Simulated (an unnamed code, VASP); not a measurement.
## Cross-check of GeCl2 between VASP and the unnamed code

One calculation is typed for both programs; each brings its own data sets. How far apart do they land? The cell is generated by rule, not measured, and may not be a known phase. The cell is taken from a series of runs on this material, whose earlier steps may have relaxed, scaled, displaced or heated it; both programs get it as it stands.

Calculated with the unnamed code; plane waves, with VASP 6.6.1 beside it; r2SCAN.

The structure was built from a prototype and need not be the compound's stable phase.

**1. Starting point**

It takes space group Pm (No. 6, monoclinic). The conventional cell has a = 6.321 Å, b = 3.945 Å, c = 6.321 Å, α = 90.00°, β = 90.00°, γ = 90.00°. Nearest to Ge lie 3 Cl at 2.22 to 2.44 Å. Nearest to Ge lie 3 Cl at 2.12 to 2.49 Å. Nearest to Cl lie 1 Ge at 2.22 Å. Nearest to Cl lie 2 Ge at 2.49 Å. Nearest to Cl lie 1 Ge at 2.12 Å. Cl has 2 Ge at 2.44 Å nearest. Farther neighbours and most contacts between anions are not listed.

**2. VASP: single point, r2SCAN, pair 1**

A single point takes one fixed geometry, so differences don't come from the geometry; what else differs is listed under the comparison.

Lines of VASP's logs that name or quote its potential files are left out.

Input file INCAR:

```
SYSTEM = GeCl2
PREC = Accurate
ENCUT = 550
EDIFF = 1E-06
NELM = 120
ISMEAR = 0
SIGMA = 0.02
LREAL = .FALSE.
ALGO = Normal
METAGGA = R2SCAN
LASPH = .TRUE.
NBANDS = 34
LORBIT = 11
LWAVE = .FALSE.
LCHARG = .FALSE.
ISIF = 2
GGA_COMPAT = .FALSE.
EFERMI = MIDGAP
LMIXTAU = .TRUE.
KPAR = 2
```

Input file POSCAR:

```
GeCl2
1.0
    6.3207850091      0.0000000000      0.0000000000
    0.0000000000      6.3207850091      0.0000000000
    0.0000000000      0.0000000000      3.9452370847
Ge Cl
2 4
Direct
    0.0261928851      0.0156276213      0.0000000000
    0.5300749126      0.4784905675      0.5000000000
    0.2735612147      0.2659003467      0.0000000000
    0.6762733945      0.6686125265      0.0000000000
    0.7660858418      0.2401249840      0.5000000000
    0.1687980216      0.8374128042      0.5000000000
```

Input file KPOINTS:

```
Automatic mesh
0
Gamma
4 4 8
0 0 0
```

PAW data sets: Ge_d and Cl (PBE family, release 64).

Run with:

```console
mpirun -np 2 vasp_std
```

Numbers of over 12 decimals in the logs are rounded to 6 here.

The program printed:

```text
[banner, memory and clock lines left out]
running    2 mpi-ranks, on    1 nodes
 distrk:  each k-point on    1 cores,    2 groups
 distr:  one band on    1 cores,    1 groups

 POSCAR found type information on POSCAR GeCl
 POSCAR found :  2 types and       6 ions
|                                                                             |
|               ----> ADVICE to this user running VASP <----                  |
|                                                                             |
|     You enforced a specific xc type in the INCAR file but a different       |
|     [... a line on the potential file left out ...]
|     I HOPE YOU KNOW WHAT YOU ARE DOING!                                     |
|                                                                             |

 LDA part: xc-table for (None), standard interpolation
 POSCAR, INCAR and KPOINTS ok, starting setup
 FFT: planning ... GRIDC
 FFT: planning ... GRID_SOFT
 FFT: planning ... GRID
 WAVECAR not read
 entering main loop
       N       E                     dE             d eps       ncg     rms          rms(c)
DAV:   1     0.579281496994E+03    0.57928E+03   -0.27225E+04  4288   0.314E+03
DAV:   2     0.489320738478E+02   -0.53035E+03   -0.51613E+03  3712   0.804E+02
DAV:   3    -0.602567783962E+02   -0.10919E+03   -0.10703E+03  4060   0.208E+02
DAV:   4    -0.670275617830E+02   -0.67708E+01   -0.67375E+01  4232   0.635E+01
DAV:   5    -0.672213883990E+02   -0.19383E+00   -0.19352E+00  4470   0.104E+01    0.121E+01
DAV:   6    -0.611298991564E+02    0.60915E+01   -0.24608E+00  4664   0.145E+01    0.841E+00
DAV:   7    -0.530733256456E+02    0.80566E+01   -0.27656E+00  3762   0.938E+00    0.186E+00
DAV:   8    -0.560681446627E+02   -0.29948E+01   -0.15239E+00  3880   0.726E+00    0.148E+00
DAV:   9    -0.564000638571E+02   -0.33192E+00   -0.22896E-01  4416   0.319E+00    0.897E-01
DAV:  10    -0.563899721545E+02    0.10092E-01   -0.36442E-01  3418   0.467E+00    0.739E-01
DAV:  11    -0.563660096929E+02    0.23962E-01   -0.30480E-01  3414   0.425E+00    0.252E-01
DAV:  12    -0.564147574513E+02   -0.48748E-01   -0.26769E-02  3932   0.121E+00    0.209E-01
DAV:  13    -0.564146648998E+02    0.92552E-04   -0.14371E-03  4172   0.299E-01    0.134E-01
DAV:  14    -0.564201129040E+02   -0.54480E-02   -0.30547E-03  3416   0.543E-01    0.717E-02
DAV:  15    -0.564200767814E+02    0.36123E-04   -0.10053E-03  3446   0.243E-01    0.537E-02
DAV:  16    -0.564207283027E+02   -0.65152E-03   -0.18757E-04  3486   0.115E-01    0.443E-02
DAV:  17    -0.564206523576E+02    0.75945E-04   -0.20712E-05  3938   0.386E-02    0.226E-02
DAV:  18    -0.564207117661E+02   -0.59409E-04   -0.50472E-05  3024   0.563E-02    0.169E-02
DAV:  19    -0.564207849513E+02   -0.73185E-04   -0.16831E-05  3010   0.378E-02    0.459E-03
DAV:  20    -0.564207991477E+02   -0.14196E-04   -0.41882E-06  3406   0.178E-02    0.301E-03
DAV:  21    -0.564207999772E+02   -0.82943E-06   -0.31338E-07  2188   0.564E-03
   1 F= -.56420800E+02 E0= -.56420800E+02  d E =0.000000E+00
```

OUTCAR, selected parts (step 2):

```text
ion  position               nearest neighbor table
   1  0.026  0.016  0.000-   3 2.22   6 2.44   6 2.44
   2  0.530  0.478  0.500-   5 2.12   4 2.49   4 2.49
   3  0.274  0.266  0.000-   1 2.22
   4  0.676  0.669  0.000-   2 2.49   2 2.49
   5  0.766  0.240  0.500-   2 2.12
   6  0.169  0.837  0.500-   1 2.44   1 2.44

  LATTYP: Found a simple tetragonal cell.
 ALAT       =     6.3207850091
 C/A-ratio  =     0.6241688460

 Subroutine GETGRP returns: Found  2 space group operations
 (whereof  2 operations were pure point group operations)

The static configuration has the point symmetry C_1h.

 Found     50 irreducible k-points:

   k-points           NKPTS =     50   k-points in BZ     NKDIM =     50   number of bands    NBANDS=     34

   dimension x,y,z NGX =    48 NGY =   48 NGZ =   30
   dimension x,y,z NGXF=    96 NGYF=   96 NGZF=   60

   ENCUT  =  550.0 eV  40.42 Ry    6.36 a.u.  12.09 12.09  7.54*2*pi/ulx,y,z

   NELECT =      56.0000    total number of electrons

 k-points in reciprocal lattice and weights: Automatic mesh
   0.00000000  0.00000000  0.00000000       0.008
   0.25000000  0.00000000  0.00000000       0.016
   0.00000000  0.25000000  0.00000000       0.016
   0.50000000  0.00000000  0.00000000       0.008
   0.00000000  0.50000000  0.00000000       0.008
   0.25000000  0.25000000  0.00000000       0.016
  -0.25000000  0.25000000  0.00000000       0.016
   0.50000000  0.25000000  0.00000000       0.016
  -0.25000000  0.50000000  0.00000000       0.016
[...]
-0.25000000  0.50000000  0.50000000       0.016
   0.50000000  0.50000000  0.50000000       0.008

 average (electrostatic) potential at core
       1 -82.4493       2 -82.2762       3 -97.0331       4 -96.8514       5 -97.2625
       6 -97.0843

 E-fermi :   2.7666

 k-point     1 :       0.0000    0.0000    0.0000
  band No.  band energies     occupation
    ...
     24      -0.9553      2.00000
     25      -0.8097      2.00000
     26      -0.6052      2.00000
     27      -0.3763      2.00000
     28       1.4763      2.00000
     29       3.8572      0.00000
     30       4.0835      0.00000
     31       5.0305      0.00000
     32       7.2726      0.00000
     33       7.2889      0.00000
    ...

 k-point     2 :       0.2500    0.0000    0.0000
  band No.  band energies     occupation
    ...
     24      -1.0053      2.00000
     25      -0.8103      2.00000
     26      -0.6815      2.00000
     27      -0.1813      2.00000
     28       1.1979      2.00000
     29       4.0303      0.00000
     30       4.2710      0.00000
     31       5.3025      0.00000
     32       6.8424      0.00000
     33       6.9787      0.00000
    ...

 k-point     3 :       0.0000    0.2500    0.0000
  band No.  band energies     occupation
    ...
     24      -1.1524      2.00000
     25      -0.9695      2.00000
     26      -0.6927      2.00000
     27      -0.0979      2.00000
     28       1.2206      2.00000
     29       3.9253      0.00000
     30       4.2894      0.00000
     31       5.2180      0.00000
     32       6.9618      0.00000
     33       6.9690      0.00000
    ...

  Total        5.9954201      6.3730323      3.7908217     -1.3725138      0.0000000      0.0000000
  in kB       60.9417692     64.7800917     38.5326430    -13.9512193      0.0000000      0.0000000
  external PRESSURE =      54.7515013 kB  Pullay stress =       0.0000000 kB

  energy-cutoff  :      550.00
  volume of cell :      157.62
      direct lattice vectors                 reciprocal lattice vectors
     6.320785009  0.000000000  0.000000000     0.158208197  0.000000000  0.000000000
     0.000000000  6.320785009  0.000000000     0.000000000  0.158208197  0.000000000
     0.000000000  0.000000000  3.945237085     0.000000000  0.000000000  0.253470192

 POSITION                                       TOTAL-FORCE (eV/Angst)
 -----------------------------------------------------------------------------------
      0.16556      0.09878      0.00000        -0.858607     -0.275700      0.000000
      3.35049      3.02444      1.97262        -1.653197      1.335473      0.000000
      1.72912      1.68070      0.00000         0.411729      0.451205      0.000000
      4.27458      4.22616      0.00000         0.336835      0.366554      0.000000
      4.84226      1.51778      1.97262         1.319906     -1.368103      0.000000
      1.06694      5.29311      1.97262         0.443334     -0.509429      0.000000
 -----------------------------------------------------------------------------------
    total drift:                               -0.011073     -0.004039     -0.000012

  FREE ENERGIE OF THE ION-ELECTRON SYSTEM (eV)
  ---------------------------------------------------
  free  energy   TOTEN  =       -56.4207999772 eV

  energy  without entropy=      -56.4207999772  energy(sigma->0) =      -56.42079998

 total charge
# of ion       s       p       d       tot
------------------------------------------
    1        1.379   0.675  10.058  12.112
    2        1.373   0.718  10.073  12.164
    3        1.616   3.561   0.000   5.177
    4        1.617   3.535   0.000   5.152
    5        1.617   3.585   0.000   5.202
    6        1.618   3.537   0.000   5.154
--------------------------------------------------
tot          9.219  15.611  20.131  44.961

[... 3 further parts left out ...]
```

The run ends at a pressure of 5.48 GPa, with forces up to 2.1 eV/Å.

**3. The unnamed code: single point, r2SCAN, pair 1**

The unnamed code runs on its default PAW (the set named soft_2) files.

The same cell, functional, mesh and smearing now go to the unnamed code, which takes its cutoff from its data sets.

Input file input.yaml:

```yaml
crystal:
  lattice:
    - [6.3207850091, 0.0, 0.0]
    - [0.0, 6.3207850091, 0.0]
    - [0.0, 0.0, 3.9452370847]
  atoms:
    - { symbol: Ge, position: [0.0261928851, 0.0156276213, 0.0] }
    - { symbol: Ge, position: [0.5300749126, 0.4784905675, 0.5] }
    - { symbol: Cl, position: [0.2735612147, 0.2659003467, 0.0] }
    - { symbol: Cl, position: [0.6762733945, 0.6686125265, 0.0] }
    - { symbol: Cl, position: [0.7660858418, 0.240124984, 0.5] }
    - { symbol: Cl, position: [0.1687980216, 0.8374128042, 0.5] }
kpoints:
  mp_grid: { grid: [4, 4, 8] }
hamiltonian:
  xc: r2scan
scf:
  occupations: { method: gaussian, width: 0.02 }
output:
  forces: true
  stress: true
  eigenvalues: true
```

Run with:

```console
dft run input.yaml --threads 8 --pin off --max-ram 14336MiB --backend cpu --events-out ev --progress --plain --runs-dir out
```

The program printed:

```text
Engine: dft, aarch64-unknown-linux-gnu
Pseudopotentials: kind: paw
Pseudopotential: Ge, paw, valence charge 14, recommended cutoff 500 eV (meta_gga), Ge.paw
Pseudopotential: Cl, paw, valence charge 7, recommended cutoff 500 eV (meta_gga), Cl.paw
Functional definition: r2SCAN
  parameter k0 = 0.174
  parameter k1 = 0.065
  parameter a1 = 4.9479
  exchange = r2scan_x(k0 = k0, k1 = k1, a1 = a1)
  correlation = r2scan_c
Crystal: 6 atoms, lattice volume = 157.621 Å³
Basis set: ecut = 500 eV, 4059 PW (Γ), exchange–correlation on 192×192×120 points (64 copies of the dense FFT grid, shifted against one another)
Bands: 34, of which v1, the nominal top of the filled ones, is band 28 counted from 1 (27 counted from 0)
Symmetry: 2 space group operations
Space group: Pm (ITA 6), of the structure as read, at distance tolerance 5.4e-5 Å
k-points: 50 of 128 (time reversal used)
Non-local potential: Ge, projectors of the file, l = 0: 2, l = 1: 2, l = 2: 3, l = 3: 1
Non-local potential: Cl, projectors of the file, l = 0: 2, l = 1: 2, l = 2: 2
PAW form: soft (Blöchl's): semilocal exchange-correlation on the pseudo side does not see the compensation charge
PAW frozen core: Ge, regenerated for the run's functional (the file was generated under x = pbe(κ = 0.804, μ = 0.219515), c = pbe(β = 0.066725))
PAW frozen core: Cl, regenerated for the run's functional (the file was generated under x = pbe(κ = 0.804, μ = 0.219515), c = pbe(β = 0.066725))
PAW one-centre angular grid: Ge, 590 points (default); XC on 160 Gauss nodes
PAW one-centre angular grid: Cl, 302 points (default); XC on 160 Gauss nodes
Initial density: superposition of atomic densities (neutral atoms: chi_scale 0, normalization atom), corrected by the library's trained network
Initial wavefunctions: pseudopotential atomic-orbital guess
Functional: x = r2scan, c = r2scan; τ floored in thin density (d = 2e-4 eV/Å³)
SCF iter   1: F=—  HF=-12944.419969 eV  |F-HF|=—  |Δ(HF+E_count)|=         —  Δρ=5.53e-3  dr2=3.42e-2  dr2_τ=2.13e-2  ethr=1.77e-3  ⟨swp⟩=6.6  Hψ=7502  notcnv=0
preconditioner: auto → Resta (q_TF=auto, 2.296 Å⁻¹)  ε∞=3.5  [insulator: Δε(μ)=2.160 eV  Ē_g=11.205 eV  σ=0.020 eV  W_gap=1.00  n_scr=38 (ndim 8)  ℏωp=17.7 eV  f_vac=0.131  D(μ)=0.00/eV (n_scr^D=0)  ε∞_Penn≈3.5]
SCF iter   2: F=—  HF=-12944.452632 eV  |F-HF|=—  |Δ(HF+E_count)|=   3.27e-2  Δρ=2.58e-3  dr2=8.47e-3  dr2_τ=2.22e-4  ethr=6.11e-5  ⟨swp⟩=2.7  Hψ=3780  notcnv=0  defer=90
SCF iter   3: F=—  HF=-12944.451914 eV  |F-HF|=—  |Δ(HF+E_count)|=   7.18e-4  Δρ=1.05e-3  dr2=1.23e-3  dr2_τ=2.85e-5  ethr=1.51e-5  ⟨swp⟩=2.5  Hψ=2835  notcnv=0  defer=40
automatic band count: iteration 3 solves 33 bands in place of 34: the levels show a gap, and the empty bands left out lie too high to hold charge; the band table lists the bands solved (type scf.n_extra_bands for more)
SCF iter   4: F=—  HF=-12944.452081 eV  |F-HF|=—  |Δ(HF+E_count)|=   1.68e-4  Δρ=1.79e-4  dr2=4.12e-5  dr2_τ=3.68e-6  ethr=2.20e-6  ⟨swp⟩=2.0  Hψ=3016  notcnv=0  defer=40
SCF iter   5: F=—  HF=-12944.452178 eV  |F-HF|=—  |Δ(HF+E_count)|=   9.70e-5  Δρ=5.33e-5  dr2=4.79e-6  dr2_τ=3.10e-7  ethr=7.36e-8  ⟨swp⟩=2.0  Hψ=2858  notcnv=0  defer=40
SCF iter   6: F=—  HF=-12944.452183 eV  |F-HF|=—  |Δ(HF+E_count)|=   4.08e-6  Δρ=1.37e-5  dr2=3.33e-7  dr2_τ=3.38e-8  ethr=8.55e-9  ⟨swp⟩=2.0  Hψ=2434  notcnv=0  defer=40
SCF iter   7: F=-12944.452183 eV  HF=-12944.452183 eV  |F-HF|=1.38e-8  |Δ(HF+E_count)|=   2.28e-7  Δρ=3.19e-6  dr2=2.06e-8  dr2_τ=1.36e-9  ethr=1.79e-10  ⟨swp⟩=9.9  Hψ=6958  notcnv=0
SCF 1 converged in 7 iterations: F = -12944.452183 eV  dr2 = 2.06e-8
  greatest PAW one-centre occupation: 0.998 electrons in one spin orbital (limit 2), on the Ge atom at site 0 (counted from 0), in its partial waves of l = 2
SCF converged after 7 iterations
Free energy (F): -12944.452183 eV
Harris-Foulkes:  -12944.452183 eV  (|F-HF|=1.38e-8)
Internal energy: -12944.452183 eV  (E = F + TS)
E sigma→0 (E₀):  -12944.452183 eV
Fermi energy:    4.566316 eV
--- Per-component energies (eV) ---
  E_band       = -545.819099
  E_kinetic    = 863.822777
  E_local      = -6874.273015  (includes V_loc(G=0)·N_el)
  E_nonlocal   = 942.464239
  E_hartree    = 2882.821468
  E_xc         = -554.169776
  E_vxc        = -674.139358  (∫ρ·V_xc dr)
  E_paw        = -6719.976765  (= ΣΔE_a)
  E_vpaw       = -605.561192  (= ΣTr[D̂ρ^β])
  E_aug_tail   = 0.000179  (compensation charges beyond the density's cutoff)
  E_vtau       = 36.224562  (kinetic-family band-sum trace: ∫τ·v_τ [+ j·A + Jᵃ·Aᵃ] dr)
  E_ewald      = -3482.424131
  E_core_change = -2.717159  (= ΣΔE_core)
  E_smearing   = -0.000000  (= −TS)
  E_closure    = -0.000000  (closes the sum)
  Σ components = -12944.452183   (vs F -12944.452183, Δ=0.00e0)
--- Forces (eV/Å), atoms counted from 1 ---
  atom   1  Ge    -0.86135614    -0.27139709     0.00000000
  atom   2  Ge    -1.63950100     1.32626964     0.00000000
  atom   3  Cl     0.40815350     0.44973256     0.00000000
  atom   4  Cl     0.33767918     0.37181797     0.00000000
  atom   5  Cl     1.31012928    -1.36095862     0.00000000
  atom   6  Cl     0.44483456    -0.51544813     0.00000000
  max |Σ_I F_I| component: 6.06e-5 eV/Å
--- Stress (GPa, compression-positive) ---
        6.148279      -1.389170       0.000000
       -1.389170       6.549443       0.000000
        0.000000       0.000000       3.977530
  P = ⅓ Tr σ = 5.5584 GPa (55.584 kbar)
--- Band table (eV; the first three rows and the last of 50) ---
  k-point 0: bands = [... 24 lower, 1.0011, 1.2044, 1.4314, 3.2760, 5.6575, 5.8838, 6.8134, 9.0629, ... 1 higher]
  k-point 1: bands = [... 24 lower, 1.0034, 1.2680, 1.6723, 3.4272, 5.9345, 6.2588, 6.9421, 8.8445, ... 1 higher]
  k-point 2: bands = [... 24 lower, 0.9115, 1.1809, 2.0374, 3.4750, 6.5973, 7.2003, 7.4399, 8.6006, ... 1 higher]
  k-point 49: bands = [... 24 lower, 0.9072, 1.0201, 1.9571, 2.2426, 7.8253, 7.8795, 8.1514, 8.2664, ... 1 higher]
```

Run time: 10 s. Hardware: 8 threads of Arm Neoverse N1, shared host; peak memory 0.9 GiB.

In the SCF lines HF is the Harris–Foulkes energy and dr2 the Hartree energy of the density residual, in eV; the loop may stop once dr2 is under the threshold and the program's other checks hold. Hψ counts applications of the Hamiltonian.

The run ends at a pressure of 5.56 GPa, with forces up to 2.1 eV/Å.

**4. Side by side**

Known differences besides the potentials themselves: VASP keeps PBE cores, the unnamed code makes them for the functional; the cutoff is 500 eV in the unnamed code and 550 eV in VASP. Total energies have different zeros and are not compared.

The two programs side by side:

```csv
quantity,unnamed code,VASP,difference
pressure (GPa),5.56,5.48,+0.08
gap on the k mesh (eV),2.183,2.181,+0.001
```

Forces (eV/Å; atoms numbered as in POSCAR):

```csv
atom,"unnamed code x, y, z","VASP x, y, z"
Ge1,"-0.861, -0.271, 0.000","-0.859, -0.276, 0.000"
Ge2,"-1.640, 1.326, 0.000","-1.653, 1.335, 0.000"
Cl3,"0.408, 0.450, 0.000","0.412, 0.451, 0.000"
Cl4,"0.338, 0.372, 0.000","0.337, 0.367, 0.000"
Cl5,"1.310, -1.361, 0.000","1.320, -1.368, 0.000"
Cl6,"0.445, -0.515, 0.000","0.443, -0.509, 0.000"
```

The forces differ by 5.4 meV/Å r.m.s., which is 0.7 % of the r.m.s. force of 0.746 eV/Å (both taken over all components). A gap on the mesh is an upper bound, since the band edges may lie between its points.

(Part 1 of 2 ends here.)

[Lines on the potential files, build, host, timing and source positions are cut from VASP's logs without a mark.]

[Logs are printed without paths, hosts, clocks, repeated set-up lines and the standing remarks that a program may print on its own settings, such as how far it seeks lower states.]

[Hosts, paths, dates, database ids (printed as entryN), source tags and the programs' standing remarks are cut or masked in the printed files.]

[VASP runs that did not converge can be left out without a line of their own.]
